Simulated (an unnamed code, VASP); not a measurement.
# PtSe2: VASP beside the unnamed code, part 2 of 2

One calculation is typed for both programs; each brings its own data sets. How far apart do they land? Of the first pair: The cell is taken from a series of runs on this material, whose earlier steps may have relaxed, scaled, displaced or heated it; both programs get it as it stands.

VASP 6.6.1 and the unnamed code.

So far: Set-up; the unnamed code: single point, PBE, pair 1; VASP: single point, PBE, pair 1; Side by side.

## (5) VASP: single point, PBE, pair 2

Level of this step: PBE; plane waves and PAW (Pt, Se) (VASP).

A single point takes one fixed geometry, so differences don't come from the geometry; what else differs is listed under the comparison.

INCAR

```
SYSTEM = PtSe2
PREC = Accurate
ENCUT = 400
EDIFF = 1E-06
NELM = 120
ISMEAR = 0
SIGMA = 0.01
LREAL = .FALSE.
ALGO = Normal
GGA = PE
NBANDS = 28
LASPH = .TRUE.
LORBIT = 11
LWAVE = .FALSE.
LCHARG = .FALSE.
ISIF = 2
LDIPOL = .TRUE.
IDIPOL = 3
DIPOL = 0.5 0.5 0.5
LVHAR = .TRUE.
GGA_COMPAT = .FALSE.
EFERMI = MIDGAP
NELMDL = -8
KPAR = 2
```

POSCAR

```
PtSe2
1.0
    3.7400000000      0.0000000000      0.0000000000
   -1.8700000000      3.2389350102      0.0000000000
    0.0000000000      0.0000000000     40.9000000000
Pt Se
2 4
Direct
    0.0000000000      0.0000000000      0.4240343687
    0.0000000000      0.0000000000      0.5759656313
    0.3333333333      0.6666666667      0.4558646416
    0.6666666667      0.3333333333      0.3920899919
    0.6666666667      0.3333333333      0.6079100081
    0.3333333333      0.6666666667      0.5441353584
```

KPOINTS

```
Automatic mesh
0
Gamma
9 9 1
0 0 0
```

PAW data sets: Pt and Se (PBE family, release 64).

The run is started by

```
$ mpirun -np 2 vasp_std
```

Numbers of over 12 decimals in the logs are rounded to 6 here.

Output:

```text
[... set-up lines as in an earlier step ...]
 entering main loop
       N       E                     dE             d eps       ncg     rms          rms(c)
DAV:   1     0.334298241679E+03    0.33430E+03   -0.13137E+04   672   0.950E+02
DAV:   2     0.134387794750E+02   -0.32086E+03   -0.30966E+03  1044   0.196E+02
DAV:   3    -0.291617684765E+02   -0.42601E+02   -0.41550E+02   832   0.815E+01
DAV:   4    -0.302228457784E+02   -0.10611E+01   -0.10493E+01   828   0.142E+01
[...]
DAV:  26    -0.285515678326E+02   -0.23224E-05   -0.39392E-08   456   0.640E-04    0.256E-04
DAV:  27    -0.285515693204E+02   -0.14879E-05   -0.26424E-08   436   0.426E-04    0.369E-04
DAV:  28    -0.285515700281E+02   -0.70771E-06   -0.20381E-08   428   0.466E-04
   1 F= -.28551570E+02 E0= -.28551570E+02  d E =0.000000E+00
```

From OUTCAR (step 5):

```text
  Total        0.8535810      0.8535810      1.1568894     -0.0000000     -0.0000000     -0.0000000
  in kB        2.7603121      2.7603121      3.7411514     -0.0000000     -0.0000000     -0.0000000
  external PRESSURE =       3.0872585 kB  Pullay stress =       0.0000000 kB

 POSITION                                       TOTAL-FORCE (eV/Angst)
 -----------------------------------------------------------------------------------
      0.00000      0.00000     17.34301         0.000000     -0.000000     -0.051106
      0.00000      0.00000     23.55699         0.000000     -0.000000      0.051106
     -0.00000      2.15929     18.64486        -0.000000      0.000000     -0.004255
      1.87000      1.07965     16.03648         0.000000     -0.000000     -0.099752
      1.87000      1.07965     24.86352         0.000000     -0.000000      0.099752
     -0.00000      2.15929     22.25514        -0.000000      0.000000      0.004255
 -----------------------------------------------------------------------------------
    total drift:                               -0.000000      0.000000      0.000000

  FREE ENERGIE OF THE ION-ELECTRON SYSTEM (eV)
  ---------------------------------------------------
  free  energy   TOTEN  =       -28.5515700281 eV

  energy  without entropy=      -28.5515700281  energy(sigma->0) =      -28.55157003

[... 1 part as in an earlier step ...]

[... 2 further parts left out ...]
[key lines of the parts left out:]
E-fermi :  -2.1727
```

## (6) the unnamed code: single point, PBE, pair 2

The same cell, functional and mesh now go to the unnamed code, which takes its cutoff from its data sets.

The cell is taken from a series of runs on this material, whose earlier steps may have relaxed, scaled, displaced or heated it; both programs get it as it stands.

input.yaml

```yaml
crystal:
  lattice:
    - [3.74, 0.0, 0.0]
    - [-1.87, 3.2389350102, 0.0]
    - [0.0, 0.0, 40.9]
  atoms:
    - { symbol: Pt, position: [0.0, 0.0, 0.4240343687] }
    - { symbol: Se, position: [0.3333333333, 0.6666666667, 0.4558646416] }
    - { symbol: Se, position: [0.6666666667, 0.3333333333, 0.3920899919] }
    - { symbol: Pt, position: [0.0, 0.0, 0.5759656313] }
    - { symbol: Se, position: [0.6666666667, 0.3333333333, 0.6079100081] }
    - { symbol: Se, position: [0.3333333333, 0.6666666667, 0.5441353584] }
  periodic: [true, true, false]
kpoints:
  mp_grid: { grid: [9, 9, 1] }
hamiltonian:
  xc: pbe
  pseudopotentials: { kind: paw, paw: { folder: soft_1 } }
scf:
  occupations: { method: fixed }
  n_extra_bands: 6
output:
  eigenvalues: true
  forces: true
  stress: true
  band_densities: [{ e_range: [-0.08, 0] }, { e_range: [0.77, 0.9] }]
  volumetric_format: npy
```

The run is started by

```
$ dft run input.yaml --threads 32 --pin off --max-ram 82944MiB --backend cuda --events-out ev --progress --plain --runs-dir out --devices 1 --max-vram 78GiB
```

Output:

```text
[...]
GPUs: using 1 of 1 available (devices: 1).
[...]
GPU FFT provider: cuFFT
GPU libraries: cuBLAS 13.8.1, cuFFT 12.4.0, cuSOLVER 12.3.2
[...]
Crystal: 6 atoms, lattice volume = 495.447 Å³
Basis set: ecut = 420 eV, 9737 PW (Γ), exchange–correlation on 50×50×576 points (8 copies of the dense FFT grid, shifted against one another)
[...]
k-point 11: bands = [... 46 lower, -6.8807, -6.6984, -6.6642, -6.4767, -4.0844, -4.0791, -3.7548, -3.6971, ... 2 higher]
--- Band densities, each state counted as filled ---
  window                                       electrons  max residual (eV)  cut levels
  e_range: [-0.08, 0]                           0.148148             1.6e-6           0
  e_range: [0.77, 0.9]                          0.148148             2.3e-6           0
[key lines of the parts left out:]
SCF converged after 10 iterations
Free energy (F): -46928.103299 eV
Fermi energy:    -5.321725 eV
P = ½ c Tr σ = 1.2108 N/m
```

Run time: 2.3 s. Hardware: 1 × NVIDIA GB200 (shared by up to 2 runs) with 32 threads of Arm Neoverse V2, shared host; peak memory 1.2 GiB.

## (7) Differences

What differs besides the data sets and the points named for the pairs above, as far as they apply: the data sets hold 100 valence electrons in the unnamed code (on its PAW soft_1 files) and 44 in VASP. Total energies have different zeros and are not compared.

Compared:

| quantity | unnamed code | VASP | difference |
| --- | --- | --- | --- |
| gap on the k mesh (eV) | 0.841 | 0.832 | +0.009 |

Forces (eV/Å; atoms numbered as in POSCAR):

| atom | unnamed code x, y, z | VASP x, y, z |
| --- | --- | --- |
| Pt1 | 0.000, 0.000, -0.051 | 0.000, 0.000, -0.051 |
| Pt2 | 0.000, 0.000, 0.051 | 0.000, 0.000, 0.051 |
| Se3 | 0.000, 0.000, -0.005 | 0.000, 0.000, -0.004 |
| Se4 | 0.000, 0.000, -0.099 | 0.000, 0.000, -0.100 |
| Se5 | 0.000, 0.000, 0.099 | 0.000, 0.000, 0.100 |
| Se6 | 0.000, 0.000, 0.005 | 0.000, 0.000, 0.004 |

The forces differ by 0.3 meV/Å r.m.s., which is 0.8 % of the r.m.s. force of 0.037 eV/Å (both taken over all components). A gap on the mesh is an upper bound, since the band edges may lie between its points; neither run holds spin-orbit coupling, which can move the band edges of a compound of Pt. Where the cell holds vacuum, a pressure given here is an average over it and none of the material.

## (8) the unnamed code: relaxation, PBE with D3(BJ)

The two programs are compared at the cell with which this relaxation starts, whose forces are those of its first step.

The structure compared here is the start of the unnamed-code relaxation; VASP solves that cell, so the two are compared at the walk's first step.

input.yaml

```yaml
crystal:
  lattice:
    - [3.74, 0.0, 0.0]
    - [-1.87, 3.2389350102, 0.0]
    - [0.0, 0.0, 43.9]
  atoms:
    - { symbol: Pt, position: [0.0, 0.0, 0.4348519362] }
    - { symbol: Se, position: [0.3333333333, 0.6666666667, 0.4646924829] }
    - { symbol: Se, position: [0.6666666667, 0.3333333333, 0.4050113895] }
    - { symbol: Pt, position: [0.0, 0.0, 0.5651480638] }
    - { symbol: Se, position: [0.6666666667, 0.3333333333, 0.5949886105] }
    - { symbol: Se, position: [0.3333333333, 0.6666666667, 0.5353075171] }
  periodic: [true, true, false]
kpoints:
  mp_grid: { grid: [6, 6, 1] }
hamiltonian:
  xc: pbe
  dispersion: d3bj
  pseudopotentials: { kind: paw, paw: { folder: soft_1 } }
scf:
  occupations: { method: fermi_dirac, width: 0.02 }
relax:
  f_tol: 0.01
  max_steps: 100
```

Output:

```text
[...]
GPUs: using 1 of 1 available (devices: 1).
[...]
Crystal: 6 atoms, lattice volume = 531.788 Å³
Basis set: ecut = 420 eV, 10467 PW (Γ), exchange–correlation on 50×50×600 points (8 copies of the dense FFT grid, shifted against one another)
Bands: 60, of which v1, the nominal top of the filled ones, is band 50 counted from 1 (49 counted from 0)
Symmetry: 12 space group operations
[...]
cell:  # Å, volume = 531.7878 Å³
    - [3.740000, 0.0, 0.0]
    - [-1.870000, 3.238935, 0.0]
    - [0.0, 0.0, 43.9]
  atoms:
    - { symbol: Pt, position: [0, 0, 0.429226] }
    - { symbol: Se, position: [0.333333, 0.666667, 0.458881] }
    - { symbol: Se, position: [0.666667, 0.333333, 0.399464] }
    - { symbol: Pt, position: [0, 0, 0.570774] }
    - { symbol: Se, position: [0.666667, 0.333333, 0.600536] }
    - { symbol: Se, position: [0.333333, 0.666667, 0.541119] }
[key lines of the parts left out:]
SCF converged after 7 iterations
Free energy (F): -46930.109827 eV
Fermi energy:    -4.760826 eV
```

Elapsed: 3.1 s, on 1 × NVIDIA GB200 (shared by up to 2 runs) with 32 threads of Arm Neoverse V2, shared host; peak memory 1.1 GiB.

## (9) VASP: single point, PBE with D3(BJ), start cell

The same cell, functional, mesh and smearing now go to VASP, with its own data sets.

INCAR: that of step 5 with these lines changed.

```diff
@@ -5,4 +5,4 @@
 NELM = 120
-ISMEAR = 0
-SIGMA = 0.01
+ISMEAR = -1
+SIGMA = 0.02
 LREAL = .FALSE.
@@ -10,2 +10,3 @@
 GGA = PE
+IVDW = 12
 NBANDS = 28
```

POSCAR

```
PtSe2
1.0
    3.7400000000      0.0000000000      0.0000000000
   -1.8700000000      3.2389350102      0.0000000000
    0.0000000000      0.0000000000     43.9000000000
Pt Se
2 4
Direct
    0.0000000000      0.0000000000      0.4348519362
    0.0000000000      0.0000000000      0.5651480638
    0.3333333333      0.6666666667      0.4646924829
    0.6666666667      0.3333333333      0.4050113895
    0.6666666667      0.3333333333      0.5949886105
    0.3333333333      0.6666666667      0.5353075171
```

KPOINTS

```
Automatic mesh
0
Gamma
6 6 1
0 0 0
```

The run is started by

```
$ mpirun -np 2 vasp_std
```

Output:

```text
[... set-up lines as in an earlier step ...]
 entering main loop
       N       E                     dE             d eps       ncg     rms          rms(c)
DAV:   1     0.332098192731E+03    0.33210E+03   -0.12753E+04   392   0.936E+02
DAV:   2     0.159423744033E+02   -0.31616E+03   -0.30545E+03   608   0.191E+02
DAV:   3    -0.288982213416E+02   -0.44841E+02   -0.44188E+02   484   0.830E+01
DAV:   4    -0.299853091845E+02   -0.10871E+01   -0.10737E+01   508   0.147E+01
[...]
DAV:  26    -0.283586772914E+02   -0.22412E-05   -0.17423E-07   256   0.159E-03    0.682E-04
DAV:  27    -0.283586791374E+02   -0.18460E-05   -0.54758E-08   252   0.993E-04    0.125E-03
DAV:  28    -0.283586795835E+02   -0.44608E-06   -0.22711E-08   240   0.648E-04
   1 F= -.30463240E+02 E0= -.30463240E+02  d E =-.275440E-07
```

From OUTCAR (step 9):

```text
 Edisp (eV)   -2.10456

  Total      -1.06902    -1.06902     1.43141     0.00000     0.00000     0.00000
  in kB      -3.22075    -3.22075     4.31256     0.00000     0.00000     0.00000
  external pressure =       -0.71 kB  Pullay stress =        0.00 kB

 POSITION                                       TOTAL-FORCE (eV/Angst)
 -----------------------------------------------------------------------------------
      0.00000      0.00000     19.09000         0.000000     -0.000000     -0.004817
      0.00000      0.00000     24.81000         0.000000     -0.000000      0.004817
     -0.00000      2.15929     20.40000         0.000000      0.000000     -0.488360
      1.87000      1.07965     17.78000         0.000000      0.000000      0.007327
      1.87000      1.07965     26.12000        -0.000000     -0.000000     -0.007327
     -0.00000      2.15929     23.50000         0.000000      0.000000      0.488360
 -----------------------------------------------------------------------------------
    total drift:                                0.000000     -0.000000     -0.000000

  FREE ENERGIE OF THE ION-ELECTRON SYSTEM (eV)
  ---------------------------------------------------
  free  energy   TOTEN  =       -30.4632397021 eV

  energy  without entropy=      -30.4632396745  energy(sigma->0) =      -30.46323969

[... 3 further parts left out ...]
[key lines of the parts left out:]
E-fermi :  -2.0613
```

## (10) Differences

What differs besides the data sets and the points named for the pairs above, as far as they apply: the data sets hold 100 valence electrons in the unnamed code (on its PAW soft_1 files) and 44 in VASP. Total energies have different zeros and are not compared.

Forces (eV/Å; atoms numbered as in POSCAR):

| atom | unnamed code x, y, z | VASP x, y, z |
| --- | --- | --- |
| Pt1 | 0.000, 0.000, -0.005 | 0.000, 0.000, -0.005 |
| Pt2 | 0.000, 0.000, 0.005 | 0.000, 0.000, 0.005 |
| Se3 | 0.000, 0.000, -0.491 | 0.000, 0.000, -0.488 |
| Se4 | 0.000, 0.000, 0.008 | 0.000, 0.000, 0.007 |
| Se5 | 0.000, 0.000, -0.008 | 0.000, 0.000, -0.007 |
| Se6 | 0.000, 0.000, 0.491 | 0.000, 0.000, 0.488 |

The forces differ by 0.8 meV/Å r.m.s., which is 0.5 % of the r.m.s. force of 0.163 eV/Å (both taken over all components). Where the cell holds vacuum, a pressure given here is an average over it and none of the material.

## (11) What came out

```
r.m.s. force difference (single point, PBE, pair 1)                 : 0.42 meV/Å
r.m.s. force difference (single point, PBE, pair 2)                 : 0.31 meV/Å
r.m.s. force difference (single point, PBE with D3(BJ), start cell) : 0.75 meV/Å
```

What this shows: The r.m.s. force difference is 0.75 meV/Å (single point, PBE with D3(BJ), start cell), within the 12 meV/Å picked in this series as the mark of a large difference. The data sets hold unlike numbers of valence electrons (100 in the unnamed code and 44 in VASP), so part of the differences may come from the potentials. 5 further pairs of this series are not shown here. Such differences can come from data sets, numerical settings and the points named under the comparisons, not from the functional's error against experiment.

[Lines on the potential files, build, host, timing and source positions are cut from VASP's logs without a mark.]

[Logs are printed without paths, hosts, clocks, repeated set-up lines and the standing remarks that a program may print on its own settings, such as how far it seeks lower states.]

[Hosts, paths, dates, database ids (printed as entryN), source tags and the programs' standing remarks are cut or masked in the printed files.]

[VASP runs that did not converge can be left out without a line of their own.]
